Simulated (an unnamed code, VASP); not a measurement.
# Cross-check of PtSe2 between VASP and the unnamed code

Wanted: the spread between two codes on one cell, functional and k mesh. The cell is taken from a series of runs on this material, whose earlier steps may have relaxed, scaled, displaced or heated it; both programs get it as it stands.

Program: the unnamed code. Level of theory: plane waves, with VASP 6.6.1 beside it; PBE. Results are calculated unless marked as measured.

### Step 1. Starting point

The cell holds 3 atoms: 1 Pt and 2 Se. Cell: a = 3.563 Å, b = 3.618 Å, c = 30.460 Å, α = 90.0°, β = 90.0°, γ = 119.5°. Vacuum lies along c.

Coordinates:

```cif
data_structure
_symmetry_space_group_name_H-M 'P 1'
_symmetry_Int_Tables_number 1
_cell_length_a 3.5629
_cell_length_b 3.6176
_cell_length_c 30.4600
_cell_angle_alpha 90.000
_cell_angle_beta 90.000
_cell_angle_gamma 119.501
_cell_volume 341.70
loop_
_atom_site_label
_atom_site_type_symbol
_atom_site_fract_x
_atom_site_fract_y
_atom_site_fract_z
_atom_site_occupancy
Pt1 Pt 0.33675 0.67350 0.32830 1
Se2 Se 0.66496 0.32992 0.37736 1
Se3 Se 0.66496 0.32992 0.27923 1
```

### Step 2. The unnamed code: zone-centre phonons, PBE

The unnamed code runs on its PAW soft_1 files.

Second derivatives magnify differences that forces hide, and they need a tight electronic threshold.

Contents of input.yaml:

```yaml
crystal:
  lattice:
    - [3.5629392304, 0.0, 0.0]
    - [-1.7814696152, 3.1485672303, 0.0]
    - [0.0, 0.0, 30.46]
  atoms:
    - { symbol: Pt, position: [0.3367511687, 0.6735023374, 0.3282994091] }
    - { symbol: Se, position: [0.664957749, 0.3299154979, 0.3773649959] }
    - { symbol: Se, position: [0.664957749, 0.3299154979, 0.2792338222] }
  periodic: [true, true, false]
kpoints:
  mp_grid: { grid: [15, 15, 1] }
hamiltonian:
  xc: pbe
  pseudopotentials: { kind: paw, paw: { folder: soft_1 } }
scf:
  occupations: { method: methfessel_paxton, width: 0.2 }
output:
  eigenvalues: true
phonons:
  method: dfpt
```

Launch:

```bash
> dft run input.yaml --threads 4 --pin off --max-ram 16384MiB --backend cpu --events-out ev --progress --plain --runs-dir out
```

Numbers of over 12 decimals in the logs are rounded to 6 here.

Output:

```text
Warning: crystal.symmetry: narrowed to the stabiliser of the run's FFT grids — unitary ops 4 → 2. A phonons.method: dfpt run fills in the rows of the dynamical matrix that it does not solve by its symmetry operations, which is exact only for operations that map its FFT grids onto themselves: filled in by any other, the frequencies could depend on the order in which like atoms are typed, or, by more than the grids' own error, on where the crystal sits among the grids' points. Excluded: 2 operations. The run can therefore solve more perturbations, solve them on more k-points, or both, and cost more. [rest of the remark cut]
Engine: dft, aarch64-unknown-linux-gnu
Pseudopotentials: kind: paw
Pseudopotential: Pt, paw, valence charge 18, recommended cutoff 420 eV (normal), soft_1/Pt.paw
Pseudopotential: Se, paw, valence charge 16, recommended cutoff 420 eV (normal), soft_1/Se.paw
Functional definition: PBE
  parameter kappa = 0.804
  parameter beta = 0.066725
  exchange = pbe_x(kappa = kappa, mu = beta*pi^2/3)
  correlation = pbe_c(beta = beta)
Crystal: 3 atoms, lattice volume = 341.705 Å³
Basis set: ecut = 420 eV, 6591 PW (Γ), exchange–correlation on 60×60×432 points (8 copies of the dense FFT grid, shifted against one another)
Bands: 30, of which v1, the nominal top of the filled ones, is band 25 counted from 1 (24 counted from 0)
Symmetry: 4 space group operations
k-points: 64 of 225 (irreducible under 2 space group operations, time reversal used)
Non-local potential: Pt, projectors of the file, l = 0: 3, l = 1: 2, l = 2: 2, l = 3: 1
Non-local potential: Se, projectors of the file, l = 0: 2, l = 1: 2, l = 2: 3, l = 3: 1
PAW form: soft (Blöchl's): semilocal exchange-correlation on the pseudo side does not see the compensation charge
PAW one-centre angular grid: Pt, 590 points (default); XC on 64 Gauss nodes
PAW one-centre angular grid: Se, 590 points (default); XC on 64 Gauss nodes
Initial density: superposition of atomic densities (neutral atoms: chi_scale 0, normalization atom)
Initial wavefunctions: pseudopotential atomic-orbital guess
Functional: x = pbe(κ = 0.804, μ = 0.219515), c = pbe(β = 0.066725)
SCF iter   1: F=—  HF=-23463.258196 eV  |F-HF|=—  |Δ(HF+E_count)|=         —  Δρ=2.89e-2  dr2=3.11e0  ethr=3.10e-3  ⟨swp⟩=12.0  Hψ=11140  notcnv=0
preconditioner: auto → LDOS  [metal: Δε(μ)=0.051 eV  Ē_g=8.858 eV  σ=0.200 eV  W_gap=0.21  n_scr=18 (ndim 8)  ℏωp=9.4 eV  f_vac=0.778  D(μ)=2.31/eV (n_scr^D=10)  β→1.0]
SCF iter   2: F=—  HF=-23462.788005 eV  |F-HF|=—  |Δ(HF+E_count)|=   4.70e-1  S|Δr|=    0.00e0  Δρ=8.35e-3  dr2=2.93e-1  ethr=3.10e-3  ⟨swp⟩=3.0  Hψ=5051  notcnv=0  defer=1
SCF iter   3: F=—  HF=-23462.724820 eV  |F-HF|=—  |Δ(HF+E_count)|=   6.32e-2  S|Δr|=    0.00e0  Δρ=3.81e-3  dr2=7.17e-2  ethr=5.85e-4  ⟨swp⟩=3.2  Hψ=4672  notcnv=0  defer=1
SCF iter   4: F=—  HF=-23462.702219 eV  |F-HF|=—  |Δ(HF+E_count)|=   2.26e-2  S|Δr|=    0.00e0  Δρ=1.16e-3  dr2=4.87e-3  ethr=1.43e-4  ⟨swp⟩=3.9  Hψ=5135  notcnv=0
SCF iter   5: F=—  HF=-23462.701263 eV  |F-HF|=—  |Δ(HF+E_count)|=   9.57e-4  S|Δr|=    0.00e0  Δρ=1.93e-4  dr2=1.26e-4  ethr=9.74e-6  ⟨swp⟩=2.8  Hψ=3658  notcnv=0
SCF iter   6: F=—  HF=-23462.701314 eV  |F-HF|=—  |Δ(HF+E_count)|=   5.10e-5  S|Δr|=    0.00e0  Δρ=5.78e-5  dr2=1.37e-5  ethr=2.52e-7  ⟨swp⟩=3.5  Hψ=4180  notcnv=0
SCF iter   7: F=—  HF=-23462.701318 eV  |F-HF|=—  |Δ(HF+E_count)|=   4.79e-6  S|Δr|=    0.00e0  Δρ=5.70e-6  dr2=1.06e-7  ethr=2.74e-8  ⟨swp⟩=3.2  Hψ=3620  notcnv=0
SCF iter   8: F=—  HF=-23462.701304 eV  |F-HF|=—  |Δ(HF+E_count)|=   1.41e-5  S|Δr|=    0.00e0  Δρ=1.71e-6  dr2=1.37e-8  ethr=2.13e-10  ⟨swp⟩=4.0  Hψ=4912  notcnv=0
SCF iter   9: F=—  HF=-23462.701304 eV  |F-HF|=—  |Δ(HF+E_count)|=   2.19e-8  S|Δr|=    0.00e0  Δρ=4.60e-7  dr2=1.09e-9  ethr=2.74e-11  ⟨swp⟩=3.0  Hψ=4114  notcnv=0
SCF iter  10: F=—  HF=-23462.701304 eV  |F-HF|=—  |Δ(HF+E_count)|=   7.65e-9  S|Δr|=    0.00e0  Δρ=1.24e-7  dr2=9.28e-11  ethr=2.17e-12  ⟨swp⟩=3.3  Hψ=3660  notcnv=0
SCF iter  11: F=—  HF=-23462.701304 eV  |F-HF|=—  |Δ(HF+E_count)|=  8.22e-10  S|Δr|=    0.00e0  Δρ=4.16e-8  dr2=1.04e-11  ethr=1.00e-12  ⟨swp⟩=16.1  Hψ=14693  notcnv=0
SCF iter  12: F=-23462.701304 eV  HF=-23462.701304 eV  |F-HF|=7.28e-11  |Δ(HF+E_count)|=  8.73e-11  S|Δr|=    0.00e0  Δρ=1.12e-8  dr2=4.08e-13  ethr=1.00e-12  ⟨swp⟩=8.0  Hψ=9844  notcnv=0
SCF 1 converged in 12 iterations: F = -23462.701304 eV  dr2 = 4.08e-13
  greatest PAW one-centre occupation: 1.000 electrons in one spin orbital (limit 2), on the Pt atom at site 0 (counted from 0), in its partial waves of l = 0
DFPT response loops at Γ: preconditioner auto → none (partly filled bands, converged f_vac=0.779); β = 0.50; Broyden in place of MSR1
SCF converged after 12 iterations
Stability not checked: this state was not tested for a lower state beside it, because cold or Methfessel-Paxton smearing, or corrected tetrahedra, fill the levels in a way that the test cannot read (fill_not_monotonic; see scf.lower_state_search)
Free energy (F): -23462.701304 eV
Harris-Foulkes:  -23462.701304 eV  (|F-HF|=7.28e-11)
Internal energy: -23462.704642 eV  (E = F + TS)
E sigma→0 (E₀):  -23462.702139 eV
Entropy (-TS):   0.003338 eV (1.113 meV/atom)
Fermi energy:    -4.728350 eV
--- Per-component energies (eV) ---
  E_band       = -1845.197751
  E_kinetic    = 815.402006
  E_local      = -130881.825020  (includes V_loc(G=0)·N_el)
  E_nonlocal   = -502.868984
  E_hartree    = 64934.962441
  E_xc         = -400.689917
  E_vxc        = -449.662733  (∫ρ·V_xc dr)
  E_paw        = -13745.215690  (= ΣΔE_a)
  E_vpaw       = -696.168361  (= ΣTr[D̂ρ^β])
  E_aug_tail   = 0.000366  (compensation charges beyond the density's cutoff)
  E_ewald      = 56317.530157
  E_smearing   = 0.003338  (= −TS)
  E_closure    = -0.000000  (closes the sum)
  Σ components = -23462.701304   (vs F -23462.701304, Δ=0.00e0)
--- Band table (eV; the first three rows and the last of 64) ---
  k-point 0: bands = [... 21 lower, -7.3158, -6.3825, -4.1409, -4.0633, -4.0011, -3.7835, -1.9765 (-1.9765°), -0.4125, ... 1 higher]
  k-point 1: bands = [... 21 lower, -7.3684, -6.3203, -4.2649, -4.2491, -4.0968, -3.8870, -1.6769 (-1.6769°), -0.3343, ... 1 higher]
  k-point 2: bands = [... 21 lower, -7.5264, -6.2091, -4.7255, -4.6706, -4.1686, -3.9781, -1.0796 (-1.0796°), -0.1234, ... 1 higher]
  k-point 63: bands = [... 21 lower, -8.1341, -7.3117, -6.7376, -5.6083, -4.4313, -3.4923, -0.4872, 1.4865, ... 1 higher]
  ° read free of the cell's end (the report's vacuum.weakly_bound_levels)
--- Phonons (Γ-DFPT): 9 representative perturbations + reference, on 64 of 225 k-points (Σ response iterations 44) ---
  ASR residual: 2.221e-5 → 0.000e0 eV/Å²; symmetrization residual: 1.290e-5 eV/Å²
  The last average, over the group as it would stand without the narrowing to the FFT grids, took up to 5.217e-6 eV/Å² of the zone centre's force constants
  ASR residual per site (eV/Å²): 2.22e-5 6.67e-6 7.66e-6
  Γ frequencies (cm⁻¹): 0.00 0.00 0.00 102.47 102.53 114.73 116.56 134.42 193.38
  non-analytic LO–TO correction: not included (Born effective charges unavailable; polar crystals: no LO–TO splitting at Γ)
```

Wall time 4 min (4 threads of Arm Neoverse V1, shared host); peak memory 2.3 GiB.

[end of part 1 of 2]

[Lines on the potential files, build, host, timing and source positions are cut from VASP's logs without a mark.]

[Logs are printed without paths, hosts, clocks, repeated set-up lines and the standing remarks that a program may print on its own settings, such as how far it seeks lower states.]

[Hosts, paths, dates, database ids (printed as entryN), source tags and the programs' standing remarks are cut or masked in the printed files.]

[VASP runs that did not converge can be left out without a line of their own.]
